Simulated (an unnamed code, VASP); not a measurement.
**Re (linear Re chain): VASP beside the unnamed code**

Wanted: the spread between two codes on one cell, functional and k mesh. The structure shown is the end of the unnamed-code relaxation below.

Main program and level: unnamed code; plane waves, with VASP 6.6.1 beside it; LDA.

## (1) Set-up

The cell holds 2 atoms: 2 Re. Cell: a = 7.500 Å, b = 7.500 Å, c = 4.485 Å, α = 90.0°, β = 90.0°, γ = 90.0°. Vacuum lies along a and b. The structure's axis is c.

## (2) the unnamed code: relaxation, LDA

The unnamed code runs on its default PAW (the set named soft_2) files.

This run makes the geometry at which the two programs are then compared.

input.yaml

```yaml
crystal:
  lattice:
    - [7.5, 0.0, 0.0]
    - [0.0, 7.5, 0.0]
    - [0.0, 0.0, 5.738]
  atoms:
    - { symbol: Re, position: [0.5, 0.5, 0.0], spin: 2.0 }
    - { symbol: Re, position: [0.5, 0.5, 0.5], spin: -2.0 }
magnetization:
  spin_polarized: true
kpoints:
  mp_grid: { grid: [1, 1, 14] }
scf:
  occupations: { method: fermi_dirac, width: 0.05 }
hamiltonian:
  xc: lda
relax:
  cell: { fix: [a, b, alpha, beta, gamma] }
  max_steps: 60
```

Command:

```bash
dft run input.yaml --threads 4 --pin off --max-ram 8192MiB --backend cpu --events-out ev --progress --plain --runs-dir out
```

Numbers of over 12 decimals in the logs are rounded to 6 here.

The program printed:

```text
Engine: dft, aarch64-unknown-linux-gnu
Pseudopotentials: kind: paw
Pseudopotential: Re, paw, valence charge 15, recommended cutoff 420 eV (normal), Re.paw
Functional definition: SPW92
  exchange = slater_x
  correlation = pw_c
Crystal: 2 atoms, lattice volume = 322.763 Å³
Basis set: ecut = 420 eV, 6299 PW (Γ)
Bands: 21, of which v1, the nominal top of the filled ones, is band 15 counted from 1 (14 counted from 0)
Symmetry: 16 space group operations
Space group: P4/mmm (ITA 123), of the structure as read, at distance tolerance 6.9e-5 Å
Magnetic group: BNS 123.348 (UNI 1008), of the structure as read, at distance tolerance 6.9e-5 Å
k-points: 8 of 14
Non-local potential: Re, projectors of the file, l = 0: 3, l = 1: 2, l = 2: 2, l = 3: 1
PAW form: soft (Blöchl's): semilocal exchange-correlation on the pseudo side does not see the compensation charge
PAW frozen core: Re, regenerated for the run's functional, and the local potential with it (the file was generated under x = pbe(κ = 0.804, μ = 0.219515), c = pbe(β = 0.066725))
PAW one-centre angular grid: Re, 590 points (default); XC on 64 Gauss nodes
Initial density: superposition of atomic densities (neutral atoms: chi_scale 0, normalization atom)
Starting moments: Σ|m| = 4 μB on 2 of 2 sites
Starting magnetic order: antiferromagnet; a translation exchanges its spin sublattices: spin-degenerate at every k-point
Initial wavefunctions: pseudopotential atomic-orbital guess
Functional: x = slater, c = lda
iter 1 solved again at ethr=2.09e-3 eV; its pass at ethr=3.10e-3 eV (dr2=6.26e-1 eV) is discarded
SCF iter   1: F=—  HF=-21199.425646 eV  |F-HF|=—  |Δ(HF+E_count)|=         —  Δρ=1.34e-2 (↑1.34e-2 ↓1.34e-2)  dr2=6.55e-1  dr2_m=4.51e-1  M=0.000 μB ∫|m|=4.897 μB  β_m=0.30  ethr=2.09e-3  ⟨swp⟩=1.0  Hψ=964  notcnv=0
Mixer restart at iter 1: flushing history
preconditioner: auto → LDOS  [metal: Δε(μ)=0.076 eV  Ē_g=2.389 eV  σ=0.050 eV  W_gap=0.36  n_scr=30 (ndim 8)  ℏωp=7.7 eV  f_vac=0.635  D(μ)=3.65/eV (n_scr^D=18)]
spin=Collinear: LDOS preconditioning applied to the charge; magnetization (m = ρ↑ − ρ↓) channel mixes plain (no charge-response kernel on spin).
SCF iter   2: F=—  HF=-21199.454518 eV  |F-HF|=—  |Δ(HF+E_count)|=   2.89e-2  Δρ=1.04e-2 (↑1.04e-2 ↓1.04e-2)  dr2=3.34e-1  dr2_m=2.80e-1  M=0.000 μB ∫|m|=5.186 μB  β_m=0.65  ethr=2.09e-3  ⟨swp⟩=1.5  Hψ=172  notcnv=0
SCF iter   3: F=—  HF=-21199.864183 eV  |F-HF|=—  |Δ(HF+E_count)|=   4.10e-1  Δρ=4.18e-3 (↑4.18e-3 ↓4.18e-3)  dr2=1.01e-2  dr2_m=4.75e-2  M=0.000 μB ∫|m|=6.299 μB  β_m=0.82  ethr=1.11e-3  ⟨swp⟩=2.8  Hψ=345  notcnv=0
SCF iter   4: F=—  HF=-21200.153778 eV  |F-HF|=—  |Δ(HF+E_count)|=         —  Δρ=4.68e-3 (↑4.68e-3 ↓4.68e-3)  dr2=8.59e-4  dr2_m=6.44e-2  M=0.000 μB ∫|m|=7.255 μB  β_m=0.82  ethr=3.35e-5  ⟨swp⟩=2.2  Hψ=339  notcnv=0
Mixer restart at iter 4: flushing history
SCF iter   5: F=—  HF=-21200.131400 eV  |F-HF|=—  |Δ(HF+E_count)|=   2.24e-2  Δρ=1.37e-3 (↑1.37e-3 ↓1.37e-3)  dr2=7.07e-4  dr2_m=5.47e-3  M=0.000 μB ∫|m|=7.333 μB  β_m=0.91  ethr=2.86e-6  ⟨swp⟩=3.0  Hψ=374  notcnv=0
SCF iter   6: F=—  HF=-21200.130333 eV  |F-HF|=—  |Δ(HF+E_count)|=   1.07e-3  Δρ=1.34e-4 (↑1.34e-4 ↓1.34e-4)  dr2=1.19e-4  dr2_m=1.89e-5  M=0.000 μB ∫|m|=7.367 μB  β_m=0.83  ethr=2.36e-6  ⟨swp⟩=2.0  Hψ=299  notcnv=0
SCF iter   7: F=—  HF=-21200.130280 eV  |F-HF|=—  |Δ(HF+E_count)|=   5.35e-5  Δρ=2.87e-5 (↑2.87e-5 ↓2.87e-5)  dr2=7.55e-7  dr2_m=2.23e-6  M=0.000 μB ∫|m|=7.369 μB  β_m=0.89  ethr=3.96e-7  ⟨swp⟩=2.0  Hψ=274  notcnv=0
SCF iter   8: F=—  HF=-21200.130283 eV  |F-HF|=—  |Δ(HF+E_count)|=   2.69e-6  Δρ=5.00e-6 (↑5.00e-6 ↓5.00e-6)  dr2=7.12e-8  dr2_m=5.38e-8  M=0.000 μB ∫|m|=7.370 μB  β_m=0.93  ethr=2.52e-9  ⟨swp⟩=2.0  Hψ=297  notcnv=0
SCF iter   9: F=-21200.130283 eV  HF=-21200.130283 eV  |F-HF|=9.24e-10  |Δ(HF+E_count)|=   1.17e-8  Δρ=6.21e-7 (↑6.21e-7 ↓6.21e-7)  dr2=5.60e-9  dr2_m=3.63e-10  M=0.000 μB ∫|m|=7.371 μB  ethr=2.37e-10  ⟨swp⟩=2.0  Hψ=584  notcnv=0
SCF 1 converged in 9 iterations: F = -21200.130283 eV  dr2 = 5.60e-9
  greatest PAW one-centre occupation: 0.999 electrons in one spin orbital (limit 2), on the Re atom at site 1 (counted from 0), in its partial waves of l = 0
relax step   1: F+E_penalty+E_count = -21200.13028265 eV  Δ(F+E_penalty+E_count) = +0.000e0 eV  max|allowed force component| = 0.000e0 eV/Å  Δτ_max = 0.0000 Å  P = -2.940 GPa  Ω = 322.763 Å³  fix = [a, b, alpha, beta, gamma]  reactions: a -0.148, b -0.148 GPa  (9 SCF iters, dr2 threshold 1.00e-7 eV, accepted)
[...]
relax step   7: F+E_penalty+E_count = -21203.41696543 eV  Δ(F+E_penalty+E_count) = -8.584e-4 eV  max|allowed force component| = 0.000e0 eV/Å  Δτ_max = 0.0000 Å  P = -0.099 GPa  Ω = 252.134 Å³  energy of the carried Pulay correction = +3.626e-3 eV  fix = [a, b, alpha, beta, gamma]  reactions: a -0.184, b -0.184 GPa  (8 SCF iters, dr2 threshold 2.00e-7 eV, accepted)
[...]
relax step   8: F+E_penalty+E_count = -21203.41699072 eV  Δ(F+E_penalty+E_count) = -2.529e-5 eV  max|allowed force component| = 0.000e0 eV/Å  Δτ_max = 0.0000 Å  P = -0.123 GPa  Ω = 252.290 Å³  energy of the carried Pulay correction = +3.617e-3 eV  fix = [a, b, alpha, beta, gamma]  reactions: a -0.184, b -0.184 GPa  (7 SCF iters, dr2 threshold 1.29e-8 eV, accepted)
[...]
relax step   9: F+E_penalty+E_count = -21203.41506356 eV  Δ(F+E_penalty+E_count) = +1.927e-3 eV  max|allowed force component| = 0.000e0 eV/Å  Δτ_max = 0.0000 Å  P = -0.126 GPa  Ω = 252.290 Å³  fix = [a, b, alpha, beta, gamma]  reactions: a -0.185, b -0.185 GPa  stress off target by 8.63e-3 GPa on what of the cell is left free  SCF on the basis re-selected at this cell (its energy is not comparable with the rows above)  (9 SCF iters)
basis re-selected at this cell: Δ(F+E_penalty+E_count) = +1.927e-3 eV, ΔP = -0.003 GPa vs the last step (what re-selecting the basis moved, of the pressure what is left beyond the Pulay correction that the steps carried, after the strain that the cell walked since its last selection, with what the two solves' SCF thresholds leave and, on support functions, any second-order correction that the steps lacked; it is no measure of the basis error at this ecutwfc). The dense FFT grid was sized anew with the basis: this SCF ran on 54×54×30 points, the steps before it on 54×54×40, so part of this shift can come from that change (see relax.cell in the input reference). [rest of the remark cut]
SCF converged after 9 iterations
Magnetization: 0.0000 μB (15.0000 up, 15.0000 down)
Absolute magnetization: 2.7125 μB (∫|ρ↑−ρ↓|, with the PAW one-centre terms)
Spin contamination: 0.6869 ħ² per cell (⟨S²⟩ above its minimum at these occupations)
Per-site moments (μB) at R_I (Å): [(0.792524, 0.925063), (-0.792524, 0.925063)]
Free energy (F): -21203.415064 eV
Harris-Foulkes:  -21203.415064 eV  (|F-HF|=7.28e-12)
Internal energy: -21203.365733 eV  (E = F + TS)
E sigma→0 (E₀):  -21203.390398 eV
Entropy (-TS):   -0.049330 eV (-24.665 meV/atom)
Fermi energy:    -1.629138 eV
--- Per-component energies (eV) ---
  E_band       = -901.139145
  E_kinetic    = 1074.178379
  E_local      = -7137.671414  (includes V_loc(G=0)·N_el)
  E_nonlocal   = 122.101560
  E_hartree    = 2967.953631
  E_xc         = -789.637479
  E_vxc        = -593.968382  (∫ρ·V_xc dr)
  E_paw        = -16807.596883  (= ΣΔE_a)
  E_vpaw       = -301.686446  (= ΣTr[D̂ρ^β])
  E_aug_tail   = -0.000154  (compensation charges beyond the density's cutoff)
  E_ewald      = -633.331526
  E_core_change = 0.638152  (= ΣΔE_core)
  E_smearing   = -0.049330  (= −TS)
  E_closure    = 0.000000  (closes the sum)
  Σ components = -21203.415064   (vs F -21203.415064, Δ=0.00e0)
--- Forces (eV/Å), atoms counted from 1 ---
  atom   1  Re     0.00000000     0.00000000     0.00000000
  atom   2  Re     0.00000000    -0.00000000     0.00000000
  max |Σ_I F_I| component: 1.64e-28 eV/Å
--- Stress (GPa, compression-positive) ---
       -0.184730       0.000000       0.000000
        0.000000      -0.184730       0.000000
        0.000000       0.000000      -0.008625
  P = ⅓ Tr σ = -0.1260 GPa (-1.260 kbar)
--- Relaxed structure (8 steps of the walk, 8 accepted, 1 SCFs on fresh bases) ---
  F+E_penalty+E_count = -21203.41506356 eV   max|allowed force component| = 0.000e0 eV/Å   (the final SCF, on the basis selected at the relaxed cell)
  cell:  # Å, volume = 252.2898 Å³
    - [7.5, 0.0, 0.0]
    - [0.0, 7.5, 0.0]
    - [0.0, 0.0, 4.485152]
  atoms:
    - { symbol: Re, position: [0.5, 0.5, 0.0] }
    - { symbol: Re, position: [0.5, 0.5, 0.5] }
```

Run time: 9.2 s. Hardware: 4 threads of Arm Neoverse V2, shared host.

In the SCF lines HF is the Harris–Foulkes energy and dr2 the Hartree energy of the density residual, in eV; the loop may stop once dr2 is under the threshold and the program's other checks hold. Hψ counts applications of the Hamiltonian.

## (3) VASP: single point, LDA

The same cell, functional (in two slightly different forms), mesh and smearing now go to VASP, with its own data sets.

Lines of VASP's logs that name or quote its potential files are left out.

INCAR

```
SYSTEM = Re
PREC = Accurate
ENCUT = 600
EDIFF = 1E-06
NELM = 200
ISMEAR = -1
SIGMA = 0.05
LREAL = .FALSE.
ALGO = Normal
GGA = CA
NBANDS = 14
ISPIN = 2
MAGMOM = 0.79 -0.79
LASPH = .TRUE.
LMAXMIX = 4
LORBIT = 11
LWAVE = .FALSE.
LCHARG = .FALSE.
ISIF = 2
GGA_COMPAT = .FALSE.
KPAR = 2
```

POSCAR

```
Re
1.0
    7.5000000000      0.0000000000      0.0000000000
    0.0000000000      7.5000000000      0.0000000000
    0.0000000000      0.0000000000      4.4851517522
Re
2
Direct
    0.5000000000      0.5000000000      0.0000000000
    0.5000000000      0.5000000000      0.5000000000
```

KPOINTS

```
Automatic mesh
0
Gamma
1 1 14
0 0 0
```

PAW data sets: Re (LDA family, release 64).

Command:

```bash
mpirun -np 2 vasp_std
```

The program printed:

```text
[banner, memory and clock lines left out]
running    2 mpi-ranks, on    1 nodes
 distrk:  each k-point on    1 cores,    2 groups
 distr:  one band on    1 cores,    1 groups

 POSCAR found type information on POSCAR Re
 POSCAR found :  1 types and       2 ions
 LDA part: xc-table for (Slater(with rela. corr.)+CA(PZ))
 , standard interpolation
 POSCAR, INCAR and KPOINTS ok, starting setup
 FFT: planning ... GRIDC
 FFT: planning ... GRID_SOFT
 FFT: planning ... GRID
 WAVECAR not read
 entering main loop
       N       E                     dE             d eps       ncg     rms          rms(c)
DAV:   1     0.838131874603E+02    0.83813E+02   -0.40797E+03   448   0.771E+02
DAV:   2     0.133568303354E+01   -0.82478E+02   -0.70953E+02   860   0.278E+02
DAV:   3    -0.156971110928E+02   -0.17033E+02   -0.15348E+02   808   0.794E+01
DAV:   4    -0.164888698804E+02   -0.79176E+00   -0.74116E+00   812   0.240E+01
DAV:   5    -0.165059731166E+02   -0.17103E-01   -0.17001E-01   802   0.326E+00    0.232E+01
DAV:   6    -0.160022494046E+02    0.50372E+00   -0.48540E-01   832   0.739E+00    0.111E+01
DAV:   7    -0.158567789114E+02    0.14547E+00   -0.28347E-01   798   0.503E+00    0.131E+00
DAV:   8    -0.158515409663E+02    0.52379E-02   -0.68732E-03   752   0.790E-01    0.679E-01
DAV:   9    -0.158490930077E+02    0.24480E-02   -0.41274E-03   810   0.588E-01    0.188E-01
DAV:  10    -0.158489240638E+02    0.16894E-03   -0.17256E-04   790   0.230E-01    0.152E-01
DAV:  11    -0.158489093080E+02    0.14756E-04   -0.20763E-05   830   0.579E-02    0.480E-02
DAV:  12    -0.158489670432E+02   -0.57735E-04   -0.55492E-05   828   0.460E-02    0.248E-02
DAV:  13    -0.158490483972E+02   -0.81354E-04   -0.15949E-04   800   0.511E-02    0.199E-02
DAV:  14    -0.158491071775E+02   -0.58780E-04   -0.12448E-04   802   0.509E-02    0.115E-02
DAV:  15    -0.158491368095E+02   -0.29632E-04   -0.47093E-05   684   0.317E-02    0.786E-03
DAV:  16    -0.158491542681E+02   -0.17459E-04   -0.44347E-05   696   0.246E-02    0.390E-03
DAV:  17    -0.158491558950E+02   -0.16269E-05   -0.37272E-06   464   0.113E-02    0.437E-03
DAV:  18    -0.158491564061E+02   -0.51115E-06   -0.21184E-06   440   0.100E-02
   1 F= -.15849156E+02 E0= -.15824550E+02  d E =-.492123E-01  mag=     0.0000
```

Hardware: 2 MPI ranks of Intel Xeon Platinum 8559C (Emerald Rapids), shared host.

From OUTCAR (step 3):

```text
ion  position               nearest neighbor table
   1  0.500  0.500  0.000-   2 2.24   2 2.24
   2  0.500  0.500  0.500-   1 2.24   1 2.24

  LATTYP: Found a simple tetragonal cell.
 ALAT       =     7.5000000000
 C/A-ratio  =     0.5980202336

 Subroutine GETGRP returns: Found 16 space group operations
 (whereof 16 operations were pure point group operations)

The static configuration has the point symmetry D_4h.

 Found      8 irreducible k-points:

   k-points           NKPTS =      8   k-points in BZ     NKDIM =      8   number of bands    NBANDS=     14

   dimension x,y,z NGX =    60 NGY =   60 NGZ =   36
   dimension x,y,z NGXF=   120 NGYF=  120 NGZF=   72

   ENCUT  =  600.0 eV  44.10 Ry    6.64 a.u.  14.98 14.98  8.96*2*pi/ulx,y,z

   NELECT =      14.0000    total number of electrons

 k-points in reciprocal lattice and weights: Automatic mesh
   0.00000000  0.00000000  0.00000000       0.071
   0.00000000  0.00000000  0.07142857       0.143
   0.00000000  0.00000000  0.14285714       0.143
   0.00000000  0.00000000  0.21428571       0.143
   0.00000000  0.00000000  0.28571429       0.143
   0.00000000  0.00000000  0.35714286       0.143
   0.00000000  0.00000000  0.42857143       0.143
   0.00000000  0.00000000  0.50000000       0.071

 average (electrostatic) potential at core
       1 -50.9267       2 -50.9267

 E-fermi :  -3.5575

 spin component 1
 k-point     1 :       0.0000    0.0000    0.0000
  band No.  band energies     occupation
    ...
      2      -7.6888      1.00000
      3      -7.6888      1.00000
      4      -6.0825      1.00000
      5      -4.9323      1.00000
      6      -4.9206      1.00000
      7      -2.5861      0.00000
      8      -2.5830      0.00000
      9      -1.7519      0.00000
     10      -1.3391      0.00000
     11      -1.3391      0.00000
    ...

 k-point     2 :       0.0000    0.0000    0.0714
  band No.  band energies     occupation
    ...
      2      -7.6281      1.00000
      3      -7.6281      1.00000
      4      -6.0490      1.00000
      5      -4.9102      1.00000
      6      -4.8987      1.00000
      7      -2.6216      0.00000
      8      -2.6184      0.00000
      9      -1.8619      0.00000
     10      -1.4203      0.00000
     11      -1.4203      0.00000
    ...

 k-point     3 :       0.0000    0.0000    0.1429
  band No.  band energies     occupation
    ...
      2      -7.4472      1.00000
      3      -7.4472      1.00000
      4      -5.9487      1.00000
      5      -4.8445      1.00000
      6      -4.8336      1.00000
      7      -2.7246      0.00000
      8      -2.7206      0.00000
      9      -2.1610      0.00000
     10      -1.6824      0.00000
     11      -1.6824      0.00000
    ...

 k-point     4 :       0.0000    0.0000    0.2143
  band No.  band energies     occupation
    ...
      2      -7.1497      1.00000
      3      -7.1497      1.00000
      4      -5.7825      1.00000
      5      -4.7379      1.00000
      6      -4.7280      1.00000
      7      -2.8842      0.00000
      8      -2.8791      0.00000
      9      -2.5826      0.00000
     10      -2.1422      0.00000
     11      -2.1422      0.00000
    ...

 k-point     5 :       0.0000    0.0000    0.2857
  band No.  band energies     occupation
    ...
      2      -6.7414      1.00000
      3      -6.7414      1.00000
      4      -5.5517      1.00000
      5      -4.5955      1.00000
      6      -4.5871      1.00000
      7      -3.0845      0.00008
      8      -3.0777      0.00007
      9      -3.0632      0.00005
     10      -2.7633      0.00000
     11      -2.7633      0.00000
    ...

 k-point     6 :       0.0000    0.0000    0.3571
  band No.  band energies     occupation
    ...
      2      -6.2319      1.00000
      3      -6.2319      1.00000
      4      -5.2579      1.00000
      5      -4.4274      1.00000
      6      -4.4212      1.00000
      7      -3.5563      0.49404
      8      -3.4759      0.16343
      9      -3.4759      0.16343
     10      -3.3039      0.00622
     11      -3.2946      0.00517
    ...

  Total       -0.3076339     -0.3076339     -4.0403848     -0.0000000     -0.0000000      0.0000000
  in kB       -1.9536428     -1.9536428    -25.6586405     -0.0000000     -0.0000000      0.0000000
  external PRESSURE =      -9.8553087 kB  Pullay stress =       0.0000000 kB

  energy-cutoff  :      600.00
  volume of cell :      252.29
      direct lattice vectors                 reciprocal lattice vectors
     7.500000000  0.000000000  0.000000000     0.133333333  0.000000000  0.000000000
     0.000000000  7.500000000  0.000000000     0.000000000  0.133333333  0.000000000
     0.000000000  0.000000000  4.485151752     0.000000000  0.000000000  0.222957896

 POSITION                                       TOTAL-FORCE (eV/Angst)
 -----------------------------------------------------------------------------------
      3.75000      3.75000      0.00000         0.000000      0.000000     -0.000000
      3.75000      3.75000      2.24258         0.000000      0.000000      0.000000
 -----------------------------------------------------------------------------------
    total drift:                                0.000000      0.000000     -0.000000

  FREE ENERGIE OF THE ION-ELECTRON SYSTEM (eV)
  ---------------------------------------------------
  free  energy   TOTEN  =       -15.8491564061 eV

  energy  without entropy=      -15.7999441173  energy(sigma->0) =      -15.82455026

 total charge
# of ion       s       p       d       tot
------------------------------------------
    1        0.674   0.237   5.010   5.920
    2        0.674   0.237   5.010   5.920
--------------------------------------------------
tot          1.348   0.473  10.020  11.841

 magnetization (x)
# of ion       s       p       d       tot
------------------------------------------
    1        0.031  -0.001   0.775   0.805
    2       -0.031   0.001  -0.775  -0.805
--------------------------------------------------
tot          0.000   0.000   0.000   0.000

[... 1 further part left out ...]
```

The data set Re keeps the semicore shell frozen, which is cheaper and a little less accurate.

## (4) Differences

Known differences besides the potentials themselves: VASP starts from the moments at which the unnamed code ended; the two LDA forms differ slightly; the data sets hold 30 valence electrons in the unnamed code (on its default PAW (the set named soft_2) files) and 14 in VASP; the cutoff is 420 eV in the unnamed code and 600 eV in VASP; VASP's log shows a relativistic correction to its local exchange, the unnamed code's none; the unnamed code's pressure holds a Pulay correction, VASP's none; site moments are counted in spheres of each program's own size. Total energies have different zeros and are not compared.

Compared:

| quantity | unnamed code | VASP | difference |
| --- | --- | --- | --- |
| pressure (GPa) | -0.13 | -0.99 | +0.86 |
| moment on Re1 (μB) | 0.79 | 0.81 | -0.01 |
| moment on Re2 (μB) | -0.79 | -0.81 | +0.01 |

## (5) Outcome

| Property | Result |
| --- | --- |
| difference in moment on Re1 (single point, LDA) | -0.012 μB |
| difference in pressure (single point, LDA) | 0.86 GPa |

The difference in pressure is 0.86 GPa (single point, LDA), within the 1 GPa picked in this series as the mark of a large difference. The data sets hold unlike numbers of valence electrons (30 in the unnamed code and 14 in VASP), so part of the differences may come from the potentials. How closely two codes agree says nothing of how well the functional describes the real material.

[Lines on the potential files, build, host, timing and source positions are cut from VASP's logs without a mark.]

[Logs are printed without paths, hosts, clocks, repeated set-up lines and the standing remarks that a program may print on its own settings, such as how far it seeks lower states.]

[Hosts, paths, dates, database ids (printed as entryN), source tags and the programs' standing remarks are cut or masked in the printed files.]

[VASP runs that did not converge can be left out without a line of their own.]
